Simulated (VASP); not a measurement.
Calculation: PBE GGA with spin-orbit coupling, VASP's PBE PAW potentials (set 64) (plane waves; VASP).

Input for VASP

**KPOINTS**
```
K-points
0
G
  4 4 4
0 0 0
```

POSCAR:
```
BaSnO3
8.2844540
  0.5000000000   0.0000000000   0.0000000000
  0.0000000000   0.5000000000   0.0000000000
  0.0000000000   0.0000000000   0.5000000000
Ba Sn O
1 1 3
Cartesian
  0.2500000000   0.2500000000   0.2500000000
  0.0000000000   0.0000000000   0.0000000000
  0.0000000000   0.2500000000   0.0000000000
  0.2500000000   0.0000000000   0.0000000000
  0.0000000000   0.0000000000   0.2500000000
```

### INCAR
```
SYSTEM = BaSnO3
PREC = Accurate; ENCUT = 400; LREAL = .FALSE.
LASPH = .TRUE.
EDIFF = 1E-6; NELM = 100; ALGO = Normal
LMAXMIX = 4
ISMEAR = -1; SIGMA = 0.05
GGA = PE; GGA_COMPAT = .FALSE.
MAGMOM = 0.0 0.0 0.0 0.0 0.0 0.0 0.0 0.0 0.0 0.0 0.0 0.0 0.0 0.0 0.0
LSORBIT = .TRUE.; LNONCOLLINEAR = .TRUE.
ISIF = 2
LWAVE = .FALSE.; LCHARG = .FALSE.; LORBIT = 11
```

POTCAR, in this order: Ba_sv Sn_d O (PBE.64 set). Program: vasp_ncl.

Output of the run:

**OSZICAR**
```
       N       E                     dE             d eps       ncg     rms          rms(c)
DAV:   1     0.508996182328E+03    0.50900E+03   -0.17112E+04  1066   0.185E+03
DAV:   2     0.461479715411E+02   -0.46285E+03   -0.44533E+03  1160   0.555E+02
DAV:   3    -0.308718311271E+02   -0.77020E+02   -0.75705E+02  1124   0.205E+02
DAV:   4    -0.361753026744E+02   -0.53035E+01   -0.52714E+01  1378   0.557E+01
DAV:   5    -0.363484655044E+02   -0.17316E+00   -0.17301E+00  1488   0.928E+00    0.137E+01
DAV:   6    -0.316482553182E+02    0.47002E+01   -0.22736E+01  1436   0.628E+01    0.610E+00
DAV:   7    -0.317158259852E+02   -0.67571E-01   -0.19389E+00  1200   0.870E+00    0.319E+00
DAV:   8    -0.316866853671E+02    0.29141E-01   -0.29101E-01  1256   0.399E+00    0.865E-01
DAV:   9    -0.316751903080E+02    0.11495E-01   -0.46903E-02  1438   0.241E+00    0.317E-01
DAV:  10    -0.316759007923E+02   -0.71048E-03   -0.66371E-03  1414   0.564E-01    0.100E-01
DAV:  11    -0.316761932594E+02   -0.29247E-03   -0.82998E-04  1350   0.374E-01    0.223E-02
DAV:  12    -0.316761886731E+02    0.45863E-05   -0.12946E-04  1530   0.159E-01    0.965E-03
DAV:  13    -0.316761883768E+02    0.29630E-06   -0.92238E-06  1262   0.234E-02
   1 F= -.31676188E+02 E0= -.31676165E+02  d E =-.469901E-04  mag=     0.0000    -0.0000    -0.0000
```

File OUTCAR:
```
------------------------ aborting loop because EDIFF is reached ----------------------------------------
  FORCE on cell =-STRESS in cart. coord.  units (eV):
  Direction    XX          YY          ZZ          XY          YZ          ZX
  --------------------------------------------------------------------------------------
  Total        0.2237281      0.2237281      0.2237281     -0.0000000     -0.0000000      0.0000000
  in kB        5.0434688      5.0434688      5.0434688     -0.0000000     -0.0000000      0.0000000
  external PRESSURE =       5.0434688 kB  Pullay stress =       0.0000000 kB
  volume of cell :       71.07
      direct lattice vectors                 reciprocal lattice vectors
     4.142227000  0.000000000  0.000000000     0.241416031  0.000000000  0.000000000
     0.000000000  4.142227000  0.000000000     0.000000000  0.241416031  0.000000000
     0.000000000  0.000000000  4.142227000     0.000000000  0.000000000  0.241416031
 POSITION                                       TOTAL-FORCE (eV/Angst)
 -----------------------------------------------------------------------------------
      2.07111      2.07111      2.07111         0.000000      0.000000      0.000000
      0.00000      0.00000      0.00000         0.000000      0.000000      0.000000
      0.00000      2.07111      0.00000         0.000000      0.000000      0.000000
      2.07111      0.00000      0.00000         0.000000      0.000000      0.000000
      0.00000      0.00000      2.07111         0.000000      0.000000      0.000000
 -----------------------------------------------------------------------------------
    total drift:                               -0.000000     -0.000000     -0.000000
  FREE ENERGIE OF THE ION-ELECTRON SYSTEM (eV)
  ---------------------------------------------------
  free  energy   TOTEN  =       -31.6761883768 eV

  energy  without entropy=      -31.6761413868  energy(sigma->0) =      -31.67616488

 total charge

# of ion       s       p       d       tot
------------------------------------------
    1        2.003   5.639   0.282   7.925
    2        0.873   1.065  10.371  12.309
    3        1.581   3.492   0.000   5.073
    4        1.581   3.492   0.000   5.073
    5        1.581   3.492   0.000   5.073
--------------------------------------------------
tot          7.620  17.181  10.653  35.454

 magnetization (x)

# of ion       s       p       d       tot
------------------------------------------
    1        0.000   0.000  -0.000   0.000
    2        0.000  -0.000   0.000  -0.000
    3        0.000   0.000   0.000   0.000
    4        0.000  -0.000   0.000   0.000
    5       -0.000  -0.000   0.000  -0.000
--------------------------------------------------
tot         -0.000  -0.000  -0.000  -0.000

 magnetization (y)

# of ion       s       p       d       tot
------------------------------------------
    1        0.000   0.000   0.000   0.000
    2       -0.000   0.000  -0.000  -0.000
    3        0.000   0.000   0.000   0.000
    4        0.000  -0.000   0.000  -0.000
    5        0.000   0.000   0.000   0.000
--------------------------------------------------
tot         -0.000   0.000   0.000   0.000

 magnetization (z)

# of ion       s       p       d       tot
------------------------------------------
    1        0.000   0.000   0.000   0.000
    2        0.000   0.000   0.000   0.000
    3       -0.000  -0.000   0.000  -0.000
    4        0.000   0.000   0.000   0.000
    5       -0.000   0.000   0.000  -0.000
--------------------------------------------------
tot          0.000   0.000   0.000   0.000

 Ion:    1  E_soc:     -0.3835971

 Ion:    2  E_soc:     -0.0730489

 Ion:    3  E_soc:     -0.0003658

 Ion:    4  E_soc:     -0.0003658

 Ion:    5  E_soc:     -0.0003658
```
(Selected blocks of OUTCAR.)

File OUTCAR:
```
 val. band max:        4.3202506082   @ k =   0.5000   0.5000   0.5000

 cond. band min:       5.0426691734   @ k =   0.0000   0.0000   0.0000


 Fermi energy:         4.7257567263

 k-point     1 :       0.0000    0.0000    0.0000
  band No.  band energies     occupation
      1     -20.7134      1.00000
      2     -20.7134      1.00000
      3     -16.5882      1.00000
      4     -16.5882      1.00000
      5     -16.5882      1.00000
      6     -16.5882      1.00000
      7     -15.5299      1.00000
      8     -15.5299      1.00000
      9     -15.5299      1.00000
     10     -15.5299      1.00000
     11     -15.1551      1.00000
     12     -15.1551      1.00000
     13     -13.3339      1.00000
     14     -13.3339      1.00000
     15     -10.5210      1.00000
     16     -10.5210      1.00000
     17     -10.5210      1.00000
     18     -10.5210      1.00000
     19      -7.1899      1.00000
     20      -7.1899      1.00000
     21      -5.3512      1.00000
     22      -5.3512      1.00000
     23      -5.3512      1.00000
     24      -5.3512      1.00000
     25      -0.4277      1.00000
     26      -0.4277      1.00000
     27      -0.0598      1.00000
     28      -0.0598      1.00000
     29      -0.0598      1.00000
     30      -0.0598      1.00000
     31       3.2934      1.00000
     32       3.2934      1.00000
     33       3.2934      1.00000
     34       3.2934      1.00000
     35       3.3089      1.00000
     36       3.3089      1.00000
     37       3.6964      1.00000
     38       3.6964      1.00000
     39       3.8528      1.00000
     40       3.8528      1.00000
     41       3.8528      1.00000
     42       3.8528      1.00000
     43       5.0427      0.00176
     44       5.0427      0.00176
     45       9.2115      0.00000
     46       9.2115      0.00000
     47       9.2115      0.00000
     48       9.2115      0.00000
     49      11.4983      0.00000
     50      11.5114      0.00000

...
```

At this cut-off the stress carries a Pulay error, which pulls relaxed volumes low.

The structure comes from a computed database's BaSnO3 entry; how it stands against other phases isn't given here. The cell was not relaxed at this level. The run is one of a series of settings (GGA_COMPAT = .FALSE., LNONCOLLINEAR = .TRUE., LSORBIT = .TRUE., MAGMOM = 0.0 0.0 0.0 0.0 0.0 0.0 0.0 0.0 0.0 0.0 0.0 0.0 0.0 0.0 0.0, program vasp_ncl against the base run), some of them coarse on purpose.
